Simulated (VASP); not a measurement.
# CsSi (P-6m2) in VASP: a series of runs, part 2 of 2

VASP 6.6.1. The steps go on from the part before.

### 4 Relaxation of cell and atoms, PBE

This run uses another cell than the first one, of 71.25 Å³/atom.

Contents of INCAR:

```
  PREC = Accurate
  ENCUT = 600
  EDIFF = 1E-6
  ISMEAR = 0
  SIGMA = 0.1
  LREAL = False
  LASPH = True
  NELM = 100
  ALGO = Normal
  ISIF = 3
  LWAVE = False
  LCHARG = False
  GGA = PE
  IBRION = 2
  NSW = 100
  EDIFFG = -0.01
```

Contents of KPOINTS:

```
Automatic mesh
0
Gamma
  12 12 10
```

Contents of POSCAR:

```
CsSi
1.0
    5.2696056100      0.0000000000      0.0000000000
   -2.6348028100      4.5636123300      0.0000000000
    0.0000000000      0.0000000000      5.9254350800
Cs Si
1 1
Direct
    0.0000000000      0.0000000000      0.0000000000
    0.3333333300      0.6666666700      0.5000000000
```

Potentials or basis: VASP PAW PBE potentials, release 64 (Cs_sv, Si).

Started as:

```sh
$ cat potpaw_PBE.64/Cs_sv/POTCAR potpaw_PBE.64/Si/POTCAR > POTCAR
$ mpirun -np 1 vasp_std > vasp.out
```

OUTCAR:

```text
PREC = Accurate
   ENCUT = 600
   EDIFF = 1E-6
   ISMEAR = 0
   LREAL = False
   LASPH = True
   NELM = 100
   ISIF = 3
   GGA = PE
   IBRION = 2
   NSW = 100
   EDIFFG = -0.01

 ion  position               nearest neighbor table
   1  0.000  0.000  0.000-
   2  0.333  0.667  0.500-

  LATTYP: Found a hexagonal cell.
 ALAT       =     5.2696056100
 C/A-ratio  =     1.1244551336

  Lattice vectors:

 A1 = (   5.2696056100,   0.0000000000,   0.0000000000)
 A2 = (  -2.6348028100,   4.5636123300,   0.0000000000)
 A3 = (   0.0000000000,   0.0000000000,   5.9254350800)

Analysis of symmetry for initial positions (statically):
=====================================================================
 Subroutine PRICEL returns:
 Original cell was already a primitive cell.

 Routine SETGRP: Setting up the symmetry group for a
 hexagonal supercell.

 Subroutine GETGRP returns: Found 12 space group operations
 (whereof 12 operations were pure point group operations)
 out of a pool of 24 trial point group operations.

The static configuration has the point symmetry D_3h.

Analysis of symmetry for dynamics (positions and initial velocities):
=====================================================================
 Subroutine PRICEL returns:
 Original cell was already a primitive cell.

 Routine SETGRP: Setting up the symmetry group for a
 hexagonal supercell.

 Subroutine GETGRP returns: Found 12 space group operations
 (whereof 12 operations were pure point group operations)
 out of a pool of 24 trial point group operations.

The dynamic configuration has the point symmetry D_3h.

 Subroutine INISYM returns: Found 12 space group operations
 (whereof 12 operations are pure point group operations),
 and found     1 'primitive' translations

----------------------------------------------------------------------------------------

                                     Primitive cell

  volume of cell :     142.4975

  direct lattice vectors                    reciprocal lattice vectors
[... 96 lines left out ...]
   TEBEG  =    0.0;   TEEND  =   0.0 temperature during run
   PSTRESS=    0.0 pullay stress
   NELECT =      13.0000    total number of electrons
   NUPDOWN=      -1.0000    fix difference up-down
   EMIN   =  10.00;   EMAX   =-10.00  energy-range for DOS
   EFERMI =   0.00;   METHOD = LEGACY
   ISMEAR =     0;   SIGMA  =   0.10  broadening in eV -4-tet -1-fermi 0-gaus
   EFERMI_NEDOS =   21; number of points for ismear=-14 and -15
   IALGO  =     38    algorithm
   IMIX   =      4    mixing-type and parameters
     AMIX     =   0.40;   BMIX     =  1.00
     AMIX_MAG =   1.60;   BMIX_MAG =  1.00
  volume/ion in A,a.u.               =      71.25       480.81
  Fermi-wavevector in a.u.,A,eV,Ry     =   0.736976  1.392683  7.389790  0.543134
  Thomas-Fermi vector in A             =   1.830546
   LORBIT       =      0    0 simple, 1 ext, 2 COOP (PROOUT), +10 PAW based schemes
   GGA     = PE    functional components
   LHFCALC =     F    Hartree Fock is set to
   AEXX    =    0.0000 exact exchange contribution
   IVDW    =     0    specifies the selected vdW correction
   LEPSILON=     F    determine dielectric tensor
   LRPA    =     F    only Hartree local field effects (RPA)
 conjugate gradient relaxation of ions
 non-spin polarized calculation
 Gauss-broadening in eV      SIGMA  =   0.10
  energy-cutoff  :      600.00
  volume of cell :      142.50
 maximum number of plane-waves:      4800
   NGX = 21   NGY = 21   NGZ = 23

--------------------------------------- Ionic step        1  -------------------------------------------

 number of electron      13.0000000 magnetization

 Free energy of the ion-electron system (eV)
  ---------------------------------------------------
  ext. energy  EPLUGINS =         0.00000000
  ---------------------------------------------------
  free energy    TOTEN  =        -3.56477424 eV

  energy without entropy =       -3.53581330  energy(sigma->0) =       -3.55029377

 E-fermi :  -0.1977     XC(G=0):  -6.0424

 val. band max:       -0.1989284781   @ k =   0.3333   0.3333   0.5000
 cond. band min:      -0.1885045908   @ k =   0.4167   0.0000   0.2000
 fundamental gap:      0.0104238873
 Fermi energy:        -0.1976786300
[... 725 lines left out ...]
 k-point    24 :       0.3333    0.0000    0.1000
  band No.  band energies     occupation
      1     -18.4045      2.00000
      2      -7.4843      2.00000
      3      -4.6129      2.00000
      4      -2.0075      2.00000
      5      -1.6020      2.00000
      6       5.2714      2.00000
      7       5.9042      1.52273
      8       6.5763      0.00000
      9       8.4321      0.00000
     10      10.2642      0.00000

 [... further k-points ...]

[... ionic steps 4 to 13 ...]

--------------------------------------- Ionic step       14  -------------------------------------------

 number of electron      13.0000000 magnetization

------------------------ aborting loop because EDIFF is reached ----------------------------------------
[... 67 lines left out ...]
--------------------------------------- Ionic step       16  -------------------------------------------

 number of electron      13.0000001 magnetization

 Free energy of the ion-electron system (eV)
  ---------------------------------------------------
  ext. energy  EPLUGINS =         0.00000000
  ---------------------------------------------------
  free energy    TOTEN  =        -4.32118039 eV

  energy without entropy =       -4.30732706  energy(sigma->0) =       -4.31425372

 E-fermi :   3.2026     XC(G=0):  -8.6895

 val. band max:        3.2010199195   @ k =   0.0000   0.0000   0.0000
 cond. band min:       3.2177853046   @ k =   0.2500   0.0833   0.1000
 fundamental gap:      0.0167653851
 Fermi energy:         3.2026053974
[... 341 lines left out ...]
  FREE ENERGIE OF THE ION-ELECTRON SYSTEM (eV)
  ---------------------------------------------------
  free  energy   TOTEN  =        -4.3211803866 eV

  energy  without entropy=       -4.3073270562  energy(sigma->0) =       -4.31425372

 reached required accuracy - stopping structural energy minimisation
```

OSZICAR:

```text
N       E                     dE             d eps       ncg     rms          rms(c)
DAV:   1     0.704142770023E+02    0.70414E+02   -0.46205E+03  2280   0.105E+03
DAV:   2     0.370462895426E+01   -0.66710E+02   -0.65380E+02  3334   0.142E+02
DAV:   3    -0.348066305638E+01   -0.71853E+01   -0.71623E+01  2666   0.528E+01
DAV:   4    -0.360956108934E+01   -0.12890E+00   -0.12879E+00  2656   0.917E+00
[... 153 lines left out ...]
DAV:   2    -0.432150271987E+01    0.71634E-03   -0.10285E-03  2480   0.225E-01    0.751E-02
DAV:   3    -0.432118446469E+01    0.31826E-03   -0.99559E-04  2478   0.198E-01    0.159E-02
DAV:   4    -0.432118298744E+01    0.14773E-05   -0.18482E-05  2512   0.303E-02    0.117E-02
DAV:   5    -0.432118042395E+01    0.25635E-05   -0.46839E-06  2524   0.154E-02    0.211E-03
DAV:   6    -0.432118038663E+01    0.37320E-07   -0.20574E-07  1204   0.363E-03
  16 F= -.43211804E+01 E0= -.43142537E+01  d E =-.521646E-04
```

Run time: 14 min. Hardware: 1 thread of Intel Xeon Platinum 8559C (Emerald Rapids), shared host; peak memory 0.47 GiB.

Results:

| Item | Value |
| --- | --- |
| Free energy | -4.3212 eV |
| Relaxed volume | 34.86 Å³/atom |
| Relaxed cell | a = 3.632 Å, b = 3.632 Å, c = 6.104 Å, α = 90.00°, β = 90.00°, γ = 120.00° |
| Space group after relaxing (to 0.1 Å) | P-6m2 (No. 187) |
| Pressure after relaxing | 0.0 GPa |
| Band gap on the k mesh | zero (an odd number of electrons rules out a gap without spin polarisation) |

Final structure:
```
Cs Si
1.0
     3.63169    0.00000    0.00000
    -1.81584    3.14513    0.00000
     0.00000    0.00000    6.10435
Cs Si
1 1
Direct
  0.00000 0.00000 0.00000
  0.33333 0.66667 0.50000
```

Caveat: the volume moved by over 15 % at a fixed basis, so the end points are rough; spin-orbit coupling is left out, which moves the levels of the heavy elements.

### 5 Single point, PBE

Contents of INCAR:

```
SYSTEM = CsSi
PREC = Accurate ; ENCUT = 520
EDIFF = 1E-6 ; ISMEAR = 0
SIGMA = 0.1 ; LREAL = .False.
LASPH = .True. ; NELM = 100
ALGO = Normal ; ISIF = 2
LWAVE = .False. ; LCHARG = .True.
GGA = PE ; LELF = .True.
LVHAR = .True. ; NBANDS = 14
```

Contents of KPOINTS:

```
Automatic mesh
0
Gamma
  18 18 10
  0 0 0
```

Contents of POSCAR:

```
CsSi
1.0
    3.6175540413      0.0000000020      0.0000000000
   -1.8087770224      3.1328936984      0.0000000000
    0.0000000000      0.0000000000      6.1239603889
Cs Si
1 1
Direct
    0.0000000000      0.0000000000      0.0000000000
    0.3333333333      0.6666666667      0.5000000000
```

Started as:

```sh
$ cat potpaw_PBE.64/Cs_sv/POTCAR potpaw_PBE.64/Si/POTCAR > POTCAR
$ mpirun -np 1 vasp_std > vasp.out
```

Wall time 80 s (1 thread of Intel Xeon Platinum 8559C (Emerald Rapids), shared host); peak memory 0.34 GiB.

The run converged. Its results:

```yaml
Free_energy: -4.3222 eV
Pressure: 0.1 GPa
Band_gap_on_the_k_mesh: zero (an odd number of electrons rules out a gap without spin polarisation)
```

Levels at points of the mesh, in eV from the Fermi level:
```csv
k point,band 4,band 5,band 6,band 7,band 8,band 9
"(0.00, 0.00, 0.00)",-8.49,-7.66,-0.04,1.22,3.54,3.54
"(0.50, 0.00, 0.00)",-9.17,-5.56,-2.08,-0.64,1.08,2.47
"(0.00, 0.00, 0.50)",-8.49,-6.78,-1.76,1.85,3.83,3.83
"(0.50, 0.00, 0.50)",-9.17,-5.69,-1.75,0.03,1.82,2.15
```

Caveat: spin-orbit coupling is left out, which moves the levels of the heavy elements.

### 6 The runs side by side

| task | cell | k mesh | cutoff (eV) | gap on the mesh (eV) | pressure (GPa) |
| --- | --- | --- | --- | --- | --- |
| single point | a = 3.618, b = 3.618, c = 6.124 Å, angles 90.0, 90.0, 120.0°, 2 atoms | 18 × 18 × 10 | 520 | none | 0.1 |
| single point | a = 3.616, b = 3.616, c = 6.103 Å, angles 90.0, 90.0, 120.0°, 2 atoms | 12 × 12 × 10 | 520 | none | 0.1 |
| relaxation of cell and atoms | relaxed from a = 5.270, b = 5.270, c = 5.925 Å, angles 90.0, 90.0, 120.0°, 2 atoms | 12 × 12 × 10 | 600 | none | 0.0 |

Alike in all rows: level PBE; potentials or basis VASP PAW PBE potentials, release 64 (Cs_sv, Si); no spin polarisation; smearing gaussian 0.1 eV.

Caveats: spin-orbit coupling is left out, which moves the levels of the heavy elements; the volume moved by over 15 % at a fixed basis, so the end points are rough (at least some runs).

Total energies depend on the potentials used, so only differences within one code and one set of settings carry meaning.

The gap in the log of VASP goes by the Fermi energy; the results here count the filled bands.